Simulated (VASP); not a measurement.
All values below come from LDA (Ceperley-Alder, Perdew-Zunger), VASP's LDA PAW potentials (set 64) (plane waves; VASP).

Input for VASP

File POSCAR:
```
LiI
1.0
  0.0000000000   2.9593936975   2.9593936975
  2.9593936975   0.0000000000   2.9593936975
  2.9593936975   2.9593936975   0.0000000000
Li I
1 1
Cart
  0.0000000000   0.0000000000   0.0000000000
  2.9593936975   2.9593936975   2.9593936975
```

KPOINTS:
```
Automatic mesh
0
Gamma
8 8 8
0 0 0
```

**INCAR**
```
# general
SYSTEM   =  LiI
PREC     =  Accurate
ENCUT    =  520   # plane-wave cut-off (eV)
LREAL    =  .FALSE.   # projection in real space or not
LASPH    =  .TRUE.   # aspherical one-centre terms

# electronic loop
EDIFF    =  1E-7
NELM     =  100
ALGO     =  Normal   # blocked Davidson
LMAXMIX  =  4

# smearing
ISMEAR   =  0
SIGMA    =  0.05   # width (eV)

# ions
ISIF     =  2

# output
LWAVE    =  .FALSE.
LCHARG   =  .FALSE.
```

POTCAR, in this order: Li_sv I (LDA.64 set). Program: vasp_std.

Problem. What will the output report for the number of irreducible k-points (NKPTS), largest plane-wave count, number of space-group operations, FFT grid (NGX, NGY, NGZ)?

Solution. 
```yaml
number of irreducible k-points (NKPTS): 29
largest_plane_wave_count: 1411
number_of_space_group_operations: 48
FFT grid (NGX, NGY, NGZ): 32 × 32 × 32
```

The compound is LiI in the rock salt structure. This cell is one point of a volume scan, at 1.06 of the reference volume.
